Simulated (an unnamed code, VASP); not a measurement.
## Cross-check of MnSi (Brownleeite) between VASP and the unnamed code

One calculation is typed for both programs; each brings its own data sets and cutoff. How far apart do they land? The cell is taken from a series of VASP runs on this material, whose earlier steps may have relaxed, scaled or displaced it; both programs get it as it stands.

Program: the unnamed code. Level of theory: plane waves, with VASP 6.6.1 beside it; single point at LDA, single point at r2SCAN and single point at PBEsol. Results are calculated unless marked as measured.

## 1. The starting structure

The structure is cubic, space group P2_13 (No. 198). The conventional cell has a = 4.558 Å, b = 4.558 Å, c = 4.558 Å, α = 90.00°, β = 90.00°, γ = 90.00°. Mn has 7 Si at 2.31 to 2.54 Å nearest. Nearest to Si lie 7 Mn at 2.31 to 2.54 Å. Farther neighbours are not listed.

## 2. The unnamed code: single point, LDA

The unnamed code runs on its default PAW (the set named soft_2) files.

With cell and atoms fixed, the geometry can't cause a difference; cores, projectors, grids and the points listed under the comparison can.

Input file input.yaml:

```yaml
crystal:
  lattice:
    - [4.558, 0.0, 0.0]
    - [0.0, 4.558, 0.0]
    - [0.0, 0.0, 4.558]
  atoms:
    - { symbol: Mn, position: [0.862, 0.638, 0.362], spin: 4.0 }
    - { symbol: Mn, position: [0.638, 0.362, 0.862], spin: -4.0 }
    - { symbol: Mn, position: [0.362, 0.862, 0.638], spin: 4.0 }
    - { symbol: Mn, position: [0.138, 0.138, 0.138], spin: -4.0 }
    - { symbol: Si, position: [0.155, 0.345, 0.655] }
    - { symbol: Si, position: [0.345, 0.655, 0.155] }
    - { symbol: Si, position: [0.655, 0.155, 0.345] }
    - { symbol: Si, position: [0.845, 0.845, 0.845] }
hamiltonian:
  xc: lda
  pseudopotentials: { kind: paw }
magnetization:
  spin_polarized: true
kpoints:
  mp_grid: { grid: [6, 6, 6] }
scf:
  occupations: { method: methfessel_paxton, width: 0.15 }
  n_extra_bands: 16
output:
  forces: true
  stress: true
  eigenvalues: true
```

On the command line:

```
$ dft run input.yaml --threads 4 --pin off --max-ram 9216MiB --backend cpu --events-out ev --progress --plain --runs-dir out
```

Numbers of over 12 decimals in the logs are rounded to 6 here.

The program printed:

```text
scf.n_extra_bands = 16 over 38 filled bands (N_el = 76.0): the run solves 54 bands
Engine: dft, aarch64-unknown-linux-gnu
Pseudopotentials: kind: paw
Pseudopotential: Mn, paw, valence charge 15, recommended cutoff 420 eV (normal), Mn.paw
Pseudopotential: Si, paw, valence charge 4, recommended cutoff 420 eV (normal), Si.paw
Functional definition: SPW92
  exchange = slater_x
  correlation = pw_c
Crystal: 8 atoms, lattice volume = 94.694 Å³
Basis set: ecut = 420 eV, 1863 PW (Γ)
Bands: 54, of which v1, the nominal top of the filled ones, is band 38 counted from 1 (37 counted from 0)
Symmetry: 2 space group operations
Space group: P21 (ITA 4), of the structure as read, at distance tolerance 4.6e-5 Å
Magnetic group: BNS 19.27 (UNI 125), of the structure as read, at distance tolerance 4.6e-5 Å
k-points: 80 of 216 (time reversal used)
Non-local potential: Mn, projectors of the file, l = 0: 3, l = 1: 2, l = 2: 3, l = 3: 1
Non-local potential: Si, projectors of the file, l = 0: 2, l = 1: 2, l = 2: 2
PAW form: soft (Blöchl's): semilocal exchange-correlation on the pseudo side does not see the compensation charge
PAW frozen core: Mn, regenerated for the run's functional, and the local potential with it (the file was generated under x = pbe(κ = 0.804, μ = 0.219515), c = pbe(β = 0.066725))
PAW frozen core: Si, regenerated for the run's functional, and the local potential with it (the file was generated under x = pbe(κ = 0.804, μ = 0.219515), c = pbe(β = 0.066725))
PAW one-centre angular grid: Mn, 590 points (default); XC on 64 Gauss nodes
PAW one-centre angular grid: Si, 110 points (default); XC on 64 Gauss nodes
Initial density: superposition of atomic densities (chi_scale 0.1, normalization cell)
Starting moments: Σ|m| = 16 μB on 4 of 8 sites
Starting magnetic order: altermagnet, d-wave, planar spin-momentum locking; spin-degenerate planes through Γ normal to [0 0 1], [0 1 0] of the run's lattice
Initial wavefunctions: pseudopotential atomic-orbital guess
Functional: x = slater, c = lda
SCF iter   1: F=—  HF=-17810.982485 eV  |F-HF|=—  |Δ(HF+E_count)|=         —  Δρ=2.35e-1 (↑2.35e-1 ↓2.35e-1)  dr2=1.05e1  dr2_m=4.46e1  M=-0.000 μB ∫|m|=3.284 μB  β_m=0.30  ethr=3.10e-3  ⟨swp⟩=6.2  Hψ=34091  notcnv=0  defer=140
Mixer restart at iter 1: flushing history
preconditioner: auto → Kerker (q_TF=auto, 2.630 Å⁻¹)  [metal: Δε(μ)=0.001 eV  Ē_g=7.421 eV  σ=0.150 eV  W_gap=0.00  n_scr=26 (ndim 8)  ℏωp=25.3 eV  f_vac=0.000  D(μ)=8.72/eV (n_scr^D=92)]
spin=Collinear: Kerker preconditioning applied to the charge; magnetization (m = ρ↑ − ρ↓) channel mixes plain (no charge-response kernel on spin).
SCF iter   2: F=—  HF=-17800.991049 eV  |F-HF|=—  |Δ(HF+E_count)|=    9.99e0  Δρ=1.35e-1 (↑1.35e-1 ↓1.35e-1)  dr2=8.62e-1  dr2_m=1.57e1  M=-0.001 μB ∫|m|=4.532 μB  β_m=0.48  ethr=3.10e-3  ⟨swp⟩=3.0  Hψ=16802  notcnv=0  defer=1310
SCF iter   3: F=—  HF=-17803.558100 eV  |F-HF|=—  |Δ(HF+E_count)|=    2.57e0  Δρ=7.00e-2 (↑6.99e-2 ↓7.00e-2)  dr2=5.01e-1  dr2_m=4.14e0  M=0.002 μB ∫|m|=3.384 μB  β_m=0.64  ethr=1.13e-3  ⟨swp⟩=3.0  Hψ=16465  notcnv=0  defer=1290
SCF iter   4: F=—  HF=-17803.760492 eV  |F-HF|=—  |Δ(HF+E_count)|=   2.02e-1  Δρ=1.28e-2 (↑1.28e-2 ↓1.26e-2)  dr2=4.65e-1  dr2_m=7.81e-2  M=0.000 μB ∫|m|=2.138 μB  β_m=0.81  ethr=6.59e-4  ⟨swp⟩=2.1  Hψ=14767  notcnv=0  defer=1258
SCF iter   5: F=—  HF=-17803.478466 eV  |F-HF|=—  |Δ(HF+E_count)|=   2.82e-1  Δρ=1.47e-2 (↑1.43e-2 ↓1.47e-2)  dr2=6.57e-1  dr2_m=1.29e-2  M=0.006 μB ∫|m|=0.739 μB  β_m=0.90  ethr=6.12e-4  ⟨swp⟩=2.0  Hψ=13591  notcnv=0  defer=1278
SCF iter   6: F=—  HF=-17803.663004 eV  |F-HF|=—  |Δ(HF+E_count)|=   1.85e-1  Δρ=8.90e-3 (↑8.90e-3 ↓7.80e-3)  dr2=1.45e-1  dr2_m=2.36e-2  M=-0.004 μB ∫|m|=1.108 μB  β_m=0.95  ethr=6.12e-4  ⟨swp⟩=2.1  Hψ=12051  notcnv=0  defer=1274
SCF iter   7: F=—  HF=-17803.690808 eV  |F-HF|=—  |Δ(HF+E_count)|=   2.78e-2  Δρ=6.49e-3 (↑3.92e-3 ↓6.49e-3)  dr2=2.51e-2  dr2_m=1.87e-2  M=0.027 μB ∫|m|=1.212 μB  β_m=0.74  ethr=1.91e-4  ⟨swp⟩=2.0  Hψ=11677  notcnv=0  defer=1274
SCF iter   8: F=—  HF=-17803.687803 eV  |F-HF|=—  |Δ(HF+E_count)|=   3.00e-3  Δρ=3.59e-3 (↑3.46e-3 ↓3.59e-3)  dr2=5.71e-3  dr2_m=9.54e-3  M=0.018 μB ∫|m|=1.173 μB  β_m=0.87  ethr=3.31e-5  ⟨swp⟩=1.6  Hψ=9511  notcnv=0  defer=1274
SCF iter   9: F=—  HF=-17803.926914 eV  |F-HF|=—  |Δ(HF+E_count)|=         —  Δρ=4.00e-2 (↑4.00e-2 ↓3.99e-2)  dr2=1.31e-3  dr2_m=1.39e0  M=1.965 μB ∫|m|=2.084 μB  β_m=0.87  ethr=7.52e-6  ⟨swp⟩=2.0  Hψ=11145  notcnv=0  defer=1274
[...]
iteration 15: the input's own smearing fills from here on; a Gaussian of 0.15 eV has filled iterations ahead of it
SCF iter  16: F=—  HF=-17803.754911 eV  |F-HF|=—  |Δ(HF+E_count)|=   9.92e-4  S|Δr|=    0.00e0  Δρ=2.42e-3 (↑1.99e-3 ↓2.42e-3)  dr2=2.15e-2  dr2_m=3.44e-4  M=3.576 μB ∫|m|=4.046 μB  β_m=0.46  ethr=1.77e-7  ⟨swp⟩=2.1  Hψ=13587  notcnv=0  defer=1102  recentre
SCF iter  17: F=—  HF=-17803.754318 eV  |F-HF|=—  |Δ(HF+E_count)|=   5.93e-4  S|Δr|=    0.00e0  Δρ=1.49e-3 (↑1.42e-3 ↓1.49e-3)  dr2=7.65e-3  dr2_m=4.31e-4  M=3.569 μB ∫|m|=4.038 μB  β_m=0.08  ethr=1.77e-7  ⟨swp⟩=2.2  Hψ=13952  notcnv=0  defer=1102
SCF iter  18: F=—  HF=-17803.754077 eV  |F-HF|=—  |Δ(HF+E_count)|=   2.42e-4  S|Δr|=    0.00e0  Δρ=7.30e-4 (↑7.30e-4 ↓6.34e-4)  dr2=2.08e-4  dr2_m=3.64e-4  M=3.574 μB ∫|m|=4.043 μB  β_m=0.10  ethr=1.77e-7  ⟨swp⟩=2.8  Hψ=13381  notcnv=0  defer=1102
SCF iter  19: F=—  HF=-17803.754160 eV  |F-HF|=—  |Δ(HF+E_count)|=   8.32e-5  S|Δr|=    0.00e0  Δρ=5.54e-4 (↑5.54e-4 ↓4.24e-4)  dr2=1.38e-5  dr2_m=2.07e-4  M=3.588 μB ∫|m|=4.060 μB  β_m=0.29  ethr=1.77e-7  ⟨swp⟩=2.0  Hψ=8947  notcnv=0  defer=1102
SCF iter  20: F=—  HF=-17803.754267 eV  |F-HF|=—  |Δ(HF+E_count)|=   1.07e-4  S|Δr|=    0.00e0  Δρ=5.09e-5 (↑5.09e-5 ↓4.66e-5)  dr2=3.51e-6  dr2_m=1.09e-6  M=3.627 μB ∫|m|=4.109 μB  β_m=0.41  ethr=1.82e-8  ⟨swp⟩=2.1  Hψ=13610  notcnv=0  defer=1102
SCF iter  21: F=—  HF=-17803.754267 eV  |F-HF|=—  |Δ(HF+E_count)|=   4.63e-7  S|Δr|=    0.00e0  Δρ=3.42e-5 (↑3.42e-5 ↓2.97e-5)  dr2=3.62e-6  dr2_m=1.10e-7  M=3.629 μB ∫|m|=4.112 μB  β_m=0.67  ethr=4.62e-9  ⟨swp⟩=2.0  Hψ=8923  notcnv=0  defer=1097
SCF iter  22: F=—  HF=-17803.754267 eV  |F-HF|=—  |Δ(HF+E_count)|=   7.10e-8  S|Δr|=    0.00e0  Δρ=1.01e-5 (↑1.01e-5 ↓3.38e-6)  dr2=1.86e-7  dr2_m=1.39e-8  M=3.629 μB ∫|m|=4.112 μB  β_m=0.80  ethr=4.62e-9  ⟨swp⟩=1.0  Hψ=7546  notcnv=0  defer=1097
iter 23 met the thresholds in force, and the SCF goes on: an eigenvalue changes by 0.99 meV, over its tolerance of 0.50 meV (output.eigenvalues, Limitations)
SCF iter  23: F=-17803.754267 eV  HF=-17803.754267 eV  |F-HF|=8.38e-8  |Δ(HF+E_count)|=   1.35e-9  S|Δr|=    0.00e0  Δρ=7.70e-6 (↑1.19e-6 ↓7.70e-6)  dr2=9.25e-8  dr2_m=1.03e-8  M=3.630 μB ∫|m|=4.112 μB  β_m=0.90  ethr=1.32e-10  ⟨swp⟩=9.8  Hψ=34661  notcnv=0
SCF iter  24: F=-17803.754267 eV  HF=-17803.754267 eV  |F-HF|=4.82e-8  |Δ(HF+E_count)|=   3.55e-9  S|Δr|=    0.00e0  Δρ=5.22e-6 (↑1.47e-6 ↓5.22e-6)  dr2=4.75e-8  dr2_m=3.44e-9  M=3.629 μB ∫|m|=4.112 μB  ethr=1.22e-10  ⟨swp⟩=2.0  Hψ=22642  notcnv=0
SCF 1 converged in 24 iterations: F = -17803.754267 eV  dr2 = 4.75e-8
  greatest PAW one-centre occupation: 1.001 electrons in one spin orbital (limit 2), on the Mn atom at site 3 (counted from 0), in its partial waves of l = 1
WARN: the starting moments were not kept: 2 of 4 ended reversed and 2 kept their direction, counting a site from 0.1 of the cell's largest site moment. The largest reversed, site 3 (counted from 0, in the order of the report's site_moments_mub), started with -4.0 μB and closes at +9.1e-1 μB in its sphere. The starting moments cancel, and the net magnetisation is 3.7e0 μB in size, over 0.1 of its absolute magnetisatio [...]
this state was not tested for a lower state beside it, because cold or Methfessel-Paxton smearing, or corrected tetrahedra, fill the levels in a way that the test cannot read (fill_not_monotonic; see scf.lower_state_search)
SCF converged after 24 iterations
an eigenvalue changed by more than its tolerance at an iteration that met the thresholds in force, so the SCF went on 1 time: the last check found none over its tolerance
Magnetization: 3.6295 μB (39.8147 up, 36.1853 down)
Absolute magnetization: 4.1124 μB (∫|ρ↑−ρ↓|, with the PAW one-centre terms)
Spin contamination: 0.0474 ħ² per cell (⟨S²⟩ above its minimum at these occupations)
Per-site moments (μB) at R_I (Å): [(0.908089, 0.954172), (0.907976, 0.954172), (0.908089, 0.954172), (0.907976, 0.954172), (-0.032382, 0.954172), (-0.032382, 0.954172), (-0.032382, 0.954172), (-0.032382, 0.954172)]
Free energy (F): -17803.754267 eV
Harris-Foulkes:  -17803.754267 eV  (|F-HF|=4.82e-8)
Internal energy: -17803.747803 eV  (E = F + TS)
E sigma→0 (E₀):  -17803.752651 eV
Entropy (-TS):   -0.006464 eV (-0.808 meV/atom)
Fermi energy:    15.237491 eV
--- Per-component energies (eV) ---
  E_band       = -759.920167
  E_kinetic    = 1417.050177
  E_local      = -8659.854006  (includes V_loc(G=0)·N_el)
  E_nonlocal   = 1073.806355
  E_hartree    = 3699.817761
  E_xc         = -686.458509
  E_vxc        = -790.203806  (∫ρ·V_xc dr)
  E_paw        = -6909.038126  (= ΣΔE_a)
  E_vpaw       = -1200.354235  (= ΣTr[D̂ρ^β])
  E_aug_tail   = -0.000017  (compensation charges beyond the density's cutoff)
  E_ewald      = -7740.944573
  E_core_change = 1.873135  (= ΣΔE_core)
  E_smearing   = -0.006464  (= −TS)
  E_closure    = -0.000000  (closes the sum)
  Σ components = -17803.754267   (vs F -17803.754267, Δ=0.00e0)
--- Forces (eV/Å), atoms counted from 1 ---
  atom   1  Mn     0.23150909    -0.23149148     0.23151762
  atom   2  Mn    -0.23151382     0.23152955     0.23150451
  atom   3  Mn     0.23150909     0.23149148    -0.23151762
  atom   4  Mn    -0.23151382    -0.23152955    -0.23150451
  atom   5  Si     0.02284339    -0.02283478     0.02282442
  atom   6  Si    -0.02285600     0.02286568     0.02287681
  atom   7  Si     0.02284339     0.02283478    -0.02282442
  atom   8  Si    -0.02285600    -0.02286568    -0.02287681
  max |Σ_I F_I| component: 3.47e-5 eV/Å
--- Stress (GPa, compression-positive) ---
      -17.256966       0.000000       0.000000
        0.000000     -17.256931       0.000039
        0.000000       0.000040     -17.256958
  P = ⅓ Tr σ = -17.2570 GPa (-172.570 kbar)
--- Band table (eV; the first three rows and the last of 160) ---
  k-point 0 ↑: bands = [... 34 lower, 13.4413, 14.9965, 14.9966, 14.9966, 15.0802, 15.0802, 16.0211, 16.0212, ... 12 higher]
  k-point 1 ↑: bands = [... 34 lower, 13.7109, 14.7503, 14.8214, 15.0263, 15.0846, 15.2577, 15.7621, 15.9425, ... 12 higher]
  k-point 2 ↑: bands = [... 34 lower, 13.8011, 14.3676, 14.7505, 14.8969, 15.1265, 15.2978, 15.5773, 15.7342, ... 12 higher]
  k-point 79 ↓: bands = [... 34 lower, 15.2702, 15.2702, 15.4453, 15.4453, 15.4453, 15.4453, 16.4821, 16.4821, ... 12 higher]
```

Run time: 68 s. Hardware: 4 threads of Arm Neoverse V1, shared host; peak memory 0.93 GiB.

The column dr2 measures how far the density is from self-consistency, as an energy; F and HF (Harris–Foulkes) agree once it is small.

The run ends at a pressure of -17.26 GPa, with forces up to 0.40 eV/Å.

(Continued in part 2 of 3.)

[Lines on the potential files, build, host, timing and source positions are cut from VASP's logs without a mark.]

[Logs are printed without paths, hosts, clocks, repeated set-up lines and the standing remarks that a program may print on its own settings, such as how far it seeks lower states.]

[Hosts, paths, dates, database ids (printed as entryN), source tags and the programs' standing remarks are cut or masked in the printed files.]
